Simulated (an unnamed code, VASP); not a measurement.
## Cross-check of CuOs (Cu-Os-Os-Cu stack, (100) layers) between VASP and the unnamed code

Wanted: the spread between two codes on one cell, functional and k mesh. The cell is taken from a series of runs on this material, whose earlier steps may have relaxed, scaled, displaced or heated it; both programs get it as it stands.

Calculated with the unnamed code; plane waves, with VASP 6.6.1 beside it; PBE.

### 1. Starting point

The cell holds 4 atoms: 2 Cu and 2 Os. Cell: a = 2.714 Å, b = 2.714 Å, c = 35.295 Å, α = 90.0°, β = 90.0°, γ = 90.0°. It derives from CuOs. Vacuum lies along c.

### 2. The unnamed code: zone-centre phonons, PBE

The unnamed code runs on its PAW soft_1 files.

Second derivatives magnify differences that forces hide, and they need a tight electronic threshold.

File input.yaml:

```yaml
crystal:
  lattice:
    - [2.7142996172, 0.0, 0.0]
    - [0.0, 2.7142996172, 0.0]
    - [0.0, 0.0, 35.2952772987]
  atoms:
    - { symbol: Cu, position: [0.0, 0.0, 0.1603232084] }
    - { symbol: Os, position: [0.5, 0.5, 0.2121763963] }
    - { symbol: Os, position: [0.0, 0.0, 0.2623244798] }
    - { symbol: Cu, position: [0.5, 0.5, 0.3141776677] }
  periodic: [true, true, false]
kpoints:
  mp_grid: { grid: [6, 6, 1] }
hamiltonian:
  xc: pbe
  pseudopotentials: { kind: paw, paw: { folder: soft_1 } }
scf:
  occupations: { method: methfessel_paxton, width: 0.2 }
output:
  eigenvalues: true
phonons:
  method: dfpt
  qmesh: [2, 2, 1]
  temperatures: { t_max: 1000, t_step: 50 }
  qpath:
    path: [[0.0, 0.0, 0.0], [0.0, 0.5, 0.0], [0.5, 0.5, 0.0], [0.0, 0.0, 0.0]]
    npoints: 10
```

On the command line:

```
$ dft run input.yaml --threads 4 --pin off --max-ram 12288MiB --backend cpu --events-out ev --progress --plain --runs-dir out
```

Numbers of over 12 decimals in the logs are rounded to 6 here.

The log of the run:

```text
Warning: crystal.symmetry: narrowed to the stabiliser of the run's FFT grids — unitary ops 16 → 8. A phonons.method: dfpt run fills in the rows of the dynamical matrix that it does not solve by its symmetry operations, which is exact only for operations that map its FFT grids onto themselves: filled in by any other, the frequencies could depend on the order in which like atoms are typed, or, by more than the grids' own error, on where the crystal sits among the grids' points. Excluded: 8 operations. The run can therefore solve more perturbations, solve them on more k-points, or both, and cost more. [rest of the remark cut]
Engine: dft, aarch64-unknown-linux-gnu
Pseudopotentials: kind: paw
Pseudopotential: Cu, paw, valence charge 19, recommended cutoff 420 eV (normal), soft_1/Cu.paw
Pseudopotential: Os, paw, valence charge 16, recommended cutoff 420 eV (normal), soft_1/Os.paw
Functional definition: PBE
  parameter kappa = 0.804
  parameter beta = 0.066725
  exchange = pbe_x(kappa = kappa, mu = beta*pi^2/3)
  correlation = pbe_c(beta = beta)
Crystal: 4 atoms, lattice volume = 260.035 Å³
Basis set: ecut = 420 eV, 5177 PW (Γ), exchange–correlation on 40×40×480 points (8 copies of the dense FFT grid, shifted against one another)
Bands: 42, of which v1, the nominal top of the filled ones, is band 35 counted from 1 (34 counted from 0)
Symmetry: 16 space group operations
k-points: 10 of 36 (irreducible under 8 space group operations)
Non-local potential: Cu, projectors of the file, l = 0: 3, l = 1: 2, l = 2: 3, l = 3: 1
Non-local potential: Os, projectors of the file, l = 0: 3, l = 1: 2, l = 2: 2, l = 3: 1
PAW form: soft (Blöchl's): semilocal exchange-correlation on the pseudo side does not see the compensation charge
PAW one-centre angular grid: Cu, 590 points (default); XC on 64 Gauss nodes
PAW one-centre angular grid: Os, 590 points (default); XC on 64 Gauss nodes
Initial density: superposition of atomic densities (neutral atoms: chi_scale 0, normalization atom)
Initial wavefunctions: pseudopotential atomic-orbital guess
Functional: x = pbe(κ = 0.804, μ = 0.219515), c = pbe(β = 0.066725)
SCF iter   1: F=—  HF=-36026.029418 eV  |F-HF|=—  |Δ(HF+E_count)|=         —  Δρ=1.92e-1  dr2=1.43e2  ethr=3.10e-3  ⟨swp⟩=16.4  Hψ=3171  notcnv=0
preconditioner: auto → LDOS  [metal: Δε(μ)=0.050 eV  Ē_g=5.893 eV  σ=0.200 eV  W_gap=0.21  n_scr=24 (ndim 8)  ℏωp=14.2 eV  f_vac=0.747  D(μ)=6.84/eV (n_scr^D=24)  β→1.0]
SCF iter   2: F=—  HF=-36022.619698 eV  |F-HF|=—  |Δ(HF+E_count)|=    3.41e0  S|Δr|=    0.00e0  Δρ=7.52e-2  dr2=1.69e1  ethr=3.10e-3  ⟨swp⟩=3.8  Hψ=1257  notcnv=0  defer=9
SCF iter   3: F=—  HF=-36021.042489 eV  |F-HF|=—  |Δ(HF+E_count)|=    1.58e0  S|Δr|=    0.00e0  Δρ=9.37e-2  dr2=2.40e1  ethr=3.10e-3  ⟨swp⟩=4.3  Hψ=1226  notcnv=0  defer=20
SCF iter   4: F=—  HF=-36019.613819 eV  |F-HF|=—  |Δ(HF+E_count)|=    1.43e0  S|Δr|=    0.00e0  Δρ=2.01e-2  dr2=1.81e0  ethr=3.10e-3  ⟨swp⟩=3.3  Hψ=968  notcnv=0  defer=14
SCF iter   5: F=—  HF=-36019.762193 eV  |F-HF|=—  |Δ(HF+E_count)|=   1.48e-1  S|Δr|=    0.00e0  Δρ=7.42e-3  dr2=1.13e-1  ethr=2.58e-3  ⟨swp⟩=2.5  Hψ=587  notcnv=0  defer=18
SCF iter   6: F=—  HF=-36019.822119 eV  |F-HF|=—  |Δ(HF+E_count)|=   5.99e-2  S|Δr|=    0.00e0  Δρ=2.35e-3  dr2=1.41e-2  ethr=1.61e-4  ⟨swp⟩=3.0  Hψ=874  notcnv=0  defer=18
SCF iter   7: F=—  HF=-36019.829543 eV  |F-HF|=—  |Δ(HF+E_count)|=   7.42e-3  S|Δr|=    0.00e0  Δρ=2.75e-3  dr2=2.80e-2  ethr=2.01e-5  ⟨swp⟩=3.9  Hψ=1034  notcnv=0  defer=18
SCF iter   8: F=—  HF=-36019.826314 eV  |F-HF|=—  |Δ(HF+E_count)|=   3.23e-3  S|Δr|=    0.00e0  Δρ=1.15e-3  dr2=3.97e-3  ethr=2.01e-5  ⟨swp⟩=2.3  Hψ=628  notcnv=0  defer=18
SCF iter   9: F=—  HF=-36019.825933 eV  |F-HF|=—  |Δ(HF+E_count)|=   3.81e-4  S|Δr|=    0.00e0  Δρ=4.29e-4  dr2=4.09e-4  ethr=5.68e-6  ⟨swp⟩=2.1  Hψ=654  notcnv=0  defer=18
SCF iter  10: F=—  HF=-36019.826068 eV  |F-HF|=—  |Δ(HF+E_count)|=   1.35e-4  S|Δr|=    0.00e0  Δρ=1.21e-4  dr2=2.40e-5  ethr=5.85e-7  ⟨swp⟩=3.1  Hψ=858  notcnv=0  defer=18
SCF iter  11: F=—  HF=-36019.826075 eV  |F-HF|=—  |Δ(HF+E_count)|=   6.25e-6  S|Δr|=    0.00e0  Δρ=1.78e-5  dr2=1.56e-6  ethr=3.42e-8  ⟨swp⟩=4.0  Hψ=1039  notcnv=0  defer=18
SCF iter  12: F=—  HF=-36019.825984 eV  |F-HF|=—  |Δ(HF+E_count)|=   9.05e-5  S|Δr|=    0.00e0  Δρ=8.24e-6  dr2=2.48e-7  ethr=2.23e-9  ⟨swp⟩=3.3  Hψ=846  notcnv=0  defer=18
SCF iter  13: F=—  HF=-36019.825984 eV  |F-HF|=—  |Δ(HF+E_count)|=   3.92e-8  S|Δr|=    0.00e0  Δρ=3.60e-6  dr2=1.80e-8  ethr=3.54e-10  ⟨swp⟩=3.0  Hψ=876  notcnv=0  defer=18
SCF iter  14: F=—  HF=-36019.825984 eV  |F-HF|=—  |Δ(HF+E_count)|=   3.44e-8  S|Δr|=    0.00e0  Δρ=4.64e-7  dr2=1.17e-9  ethr=2.58e-11  ⟨swp⟩=4.4  Hψ=1110  notcnv=0  defer=18
SCF iter  15: F=—  HF=-36019.825984 eV  |F-HF|=—  |Δ(HF+E_count)|=   8.11e-9  S|Δr|=    0.00e0  Δρ=2.04e-7  dr2=6.74e-11  ethr=1.67e-12  ⟨swp⟩=3.1  Hψ=748  notcnv=0  defer=18
SCF iter  16: F=—  HF=-36019.825984 eV  |F-HF|=—  |Δ(HF+E_count)|=   1.19e-9  S|Δr|=    0.00e0  Δρ=1.04e-7  dr2=1.52e-11  ethr=1.00e-12  ⟨swp⟩=26.8  Hψ=3902  notcnv=0
SCF iter  17: F=-36019.825984 eV  HF=-36019.825984 eV  |F-HF|=4.07e-10  |Δ(HF+E_count)|=  1.16e-10  S|Δr|=    0.00e0  Δρ=3.12e-8  dr2=1.70e-12  ethr=1.00e-12  ⟨swp⟩=8.6  Hψ=2303  notcnv=0
SCF 1 converged in 17 iterations: F = -36019.825984 eV  dr2 = 1.70e-12
  greatest PAW one-centre occupation: 1.000 electrons in one spin orbital (limit 2), on the Os atom at site 2 (counted from 0), in its partial waves of l = 0
phonons: the bands overlap, so this run is a metal and interpolates without the dipole-dipole term. If the crystal is really an insulator or semiconductor, its LO-TO splitting is missing
NSCF: frozen V_eff on 10 k-points
WARN: eigensolver did not converge (k=7): 1 band(s) unlocked after 3 eigensolves, warm-restarted (20 sweeps on the last) at ethr=2.87e-12 eV (storage-precision floor; scheduled 1.00e-12 eV) (lowest unlocked band 41, counted from 0; max residual 3.71e-5 eV among the unlocked bands, 3.71e-5 eV over every band; other slots of this pass that fall short are told together in one closing line; warning suppressed until the next SCF loop or pass starts)
NSCF: frozen V_eff on 16 k-points
DFPT response loops at q = (0, 0, 0) (fractional): preconditioner auto → none (partly filled bands, converged f_vac=0.750); β = 0.50; Broyden in place of MSR1
NSCF: frozen V_eff on 32 k-points
DFPT response loops at q = (0, -0.5, 0) (fractional): mixed as the last ones told, above
NSCF: frozen V_eff on 32 k-points
DFPT response loops at q = (-0.5, -0.5, 0) (fractional): mixed as the last ones told, above
SCF converged after 17 iterations
Stability not checked: this state was not tested for a lower state beside it, because cold or Methfessel-Paxton smearing, or corrected tetrahedra, fill the levels in a way that the test cannot read (fill_not_monotonic; see scf.lower_state_search)
Free energy (F): -36019.825984 eV
Harris-Foulkes:  -36019.825984 eV  (|F-HF|=4.07e-10)
Internal energy: -36019.826237 eV  (E = F + TS)
E sigma→0 (E₀):  -36019.826048 eV
Entropy (-TS):   0.000253 eV (0.063 meV/atom)
Fermi energy:    -4.401405 eV
--- Per-component energies (eV) ---
  E_band       = -2586.961476
  E_kinetic    = 1504.559413
  E_local      = -395721.880588  (includes V_loc(G=0)·N_el)
  E_nonlocal   = 2181.025992
  E_hartree    = 196053.853782
  E_xc         = -602.136764
  E_vxc        = -665.706948  (∫ρ·V_xc dr)
  E_paw        = -21730.110697  (= ΣΔE_a)
  E_vpaw       = -1992.669946  (= ΣTr[D̂ρ^β])
  E_aug_tail   = 0.002927  (compensation charges beyond the density's cutoff)
  E_ewald      = 182294.859695
  E_smearing   = 0.000253  (= −TS)
  E_closure    = 0.000000  (closes the sum)
  Σ components = -36019.825984   (vs F -36019.825984, Δ=0.00e0)
--- Band table (eV; the first three rows and the last of 10) ---
  k-point 0: bands = [... 31 lower, -5.9941, -5.5933, -5.5933, -4.2204, -3.8944, -3.7593, -2.5836, -2.5836, ... 3 higher]
  k-point 1: bands = [... 31 lower, -6.1383, -5.8223, -5.6083, -4.8318, -4.5987, -3.5575, -2.8588, -2.5613, ... 3 higher]
  k-point 2: bands = [... 31 lower, -6.3003, -5.8001, -5.4069, -5.3932, -4.5798, -2.9514, -2.4892, -2.1239, ... 3 higher]
  k-point 9: bands = [... 31 lower, -4.6019, -3.2549, -3.2549, -1.4767, -1.4767, -0.9363, -0.9363, 2.3895, ... 3 higher]
--- Phonons (Γ-DFPT): 8 representative perturbations + reference (Σ response iterations 40) ---
  ASR residual: 1.237e-4 → 0.000e0 eV/Å²; symmetrization residual: 4.257e-5 eV/Å²
  The last average, over the group as it would stand without the narrowing to the FFT grids, took up to 1.677e-5 eV/Å² of the zone centre's force constants
  ASR residual per site (eV/Å²): 6.96e-5 8.94e-5 1.24e-4 1.03e-4
  Γ frequencies (cm⁻¹): 0.00 0.00 0.00 102.94 102.94 123.29 123.29 150.63 177.40 177.40 187.52 208.82
--- Phonons (arbitrary-q DFPT): 3 irreducible q on the 2×2×1 mesh ---
  q = [0.0000, 0.0000, 0.0000] (star 1, of the zone-centre solve; hermiticity 4.99e-6, symmetrization 4.19e-13, taken by the last average 9.83e-7): -0.00 -0.00 0.00 102.94 102.94 123.29 123.29 150.63 177.40 177.40 187.52 208.82
  q = [0.0000, -0.5000, 0.0000] (star 2, 12 solved perturbations on 16 of 36 k-point pairs; hermiticity 9.63e-7, symmetrization 2.19e-9, taken by the last average 7.63e-7): 87.44 87.44 100.56 100.56 128.29 128.29 154.23 154.23 170.31 170.31 212.15 212.15
  q = [-0.5000, -0.5000, 0.0000] (star 1, 8 solved perturbations in 104 linear systems a pass and spin channel, the states on 16 of 36 k-point pairs; hermiticity 9.26e-7, symmetrization 1.17e-9, taken by the last average 7.55e-7): 123.62 123.62 132.01 132.01 145.45 145.45 172.24 172.24 172.59 172.59 205.07 205.07
  sum rule: each row above includes the acoustic sum rule's correction from the zone centre's row sums; it moved no ω² by more than (0.66 cm⁻¹)²
  mesh force constants: q→R imaginary residual 1.67e-17; ASR residual 1.237e-4 → 0.000e0 eV/Å²; symmetrization residual 3.862e-15 eV/Å²
  interpolated dispersion: 31 rows × 12 modes
  density of states and harmonic sums: on the 24×24×1 q-mesh, interpolated from the force constants of a 2×2×1 supercell (no non-analytic term)
  largest difference from the sums on the solved wave vectors: F 1.72e-1 eV, S 2.36e-4 and C_V 6.42e-5 eV/K
  zero-point energy: 0.105496 eV/cell   skipped modes (ω ≤ 0): 3   left out of the sums: 4.34e-4 of the cell's modes: C_V's classical limit lies that fraction below 3 k_B per atom; for a crystal, a wire or a layer, F and S can be off by more, and a phonons.interpolated_qmesh denser along its periods is the remedy for the sampling
```

Wall time 3.2 min (4 threads of Arm Neoverse V1, shared host); peak memory 1.1 GiB.

[end of part 1 of 3]

[Lines on the potential files, build, host, timing and source positions are cut from VASP's logs without a mark.]

[Logs are printed without paths, hosts, clocks, repeated set-up lines and the standing remarks that a program may print on its own settings, such as how far it seeks lower states.]

[Hosts, paths, dates, database ids (printed as entryN), source tags and the programs' standing remarks are cut or masked in the printed files.]

[VASP runs that did not converge can be left out without a line of their own.]
